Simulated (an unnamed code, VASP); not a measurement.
## Cu3SF: VASP beside the unnamed code

INCAR

```
SYSTEM = Cu3SF
PREC = Accurate
ENCUT = 520
EDIFF = 1E-6
ISMEAR = 0
SIGMA = 0.05
LREAL = .False.
LASPH = .True.
NELM = 100
ALGO = Fast
ISIF = 2
LWAVE = .False.
LCHARG = .False.
NBANDS = 31
```

KPOINTS

```
Automatic mesh
0
Gamma
  4 4 4
  0 0 0
```

POSCAR

```
Cu3SF
1.0
    4.2000000000      0.0000000000      0.0000000000
    0.0000000000      4.2000000000      0.0000000000
    0.0000000000      0.0000000000      4.2000000000
S F Cu
1 1 3
Direct
    0.0000000000      0.0000000000      0.0000000000
    0.5000000000      0.5000000000      0.5000000000
    0.5000000000      0.5000000000      0.0000000000
    0.5000000000      0.0000000000      0.5000000000
    0.0000000000      0.5000000000      0.5000000000
```

Input for the unnamed code:

```yaml
crystal:
  lattice:
    - [4.2, 0.0, 0.0]
    - [0.0, 4.2, 0.0]
    - [0.0, 0.0, 4.2]
  atoms:
    - { symbol: S, position: [0.0, 0.0, 0.0] }
    - { symbol: F, position: [0.5, 0.5, 0.5] }
    - { symbol: Cu, position: [0.5, 0.5, 0.0] }
    - { symbol: Cu, position: [0.5, 0.0, 0.5] }
    - { symbol: Cu, position: [0.0, 0.5, 0.5] }
basis:
  ecutwfc: 420
kpoints:
  mp_grid: { grid: [4, 4, 4] }
hamiltonian:
  xc: lda
scf:
  occupations: { method: gaussian, width: 0.05 }
output:
  forces: true
  stress: true
  eigenvalues: true
```

The cell comes from a database or a generator and needn't be the stable form of this composition.

Alike in both runs: task single point; functional LDA; k mesh 4 × 4 × 4; occupations gaussian, width 0.05 eV; no spin polarisation.

|  | VASP | unnamed code |
| --- | --- | --- |
| version | VASP 6.6.1 | unnamed code |
| potentials or method | VASP PAW LDA potentials, release 64 (S, F, Cu) | scalar-relativistic, plane waves, PAW |
| plane-wave cutoff (eV) | 520 | 420 |
| valence electrons in the cell | 46 | 70 |

|  | VASP | unnamed code | unnamed code less VASP |
| --- | --- | --- | --- |
| gap on the k mesh at the Fermi level (eV) | none | none | - |
| pressure (GPa) | -11.2 | -11.5 | -0.26 |

A gap of «none» marks a metal or a gap that the smearing closes. The two sets of potentials don't hold the same shells in valence.

Caveats: the k mesh is coarse (spacing up to 0.37 Å⁻¹), so the values aren't converged; the run has no spin polarisation; semilocal functionals often make such compounds metallic where correlation or magnetic order opens a gap, which also shifts bond lengths. With open d or f shells a metallic result of LDA can be an artefact of self-interaction; +U or a hybrid may open a gap.

Run times:

|  | VASP | unnamed code |
| --- | --- | --- |
| wall time | not given | 1.2 s |
| run on | 1 core | 1 thread |
| processor | Intel Xeon Platinum 8559C (Emerald Rapids) | Intel Xeon 6975P-C (Granite Rapids) |
| launch command | `mpirun -np 1 vasp_std > vasp.out` | `dft run input.yaml --threads 1 --pin off --max-ram 1228MiB --backend cpu --events-out ev --progress --plain --runs-dir out` |

Each run was timed once on a host shared with other jobs, which can slow it. A run may also have computed things that aren't shown. The unnamed code was a development build.
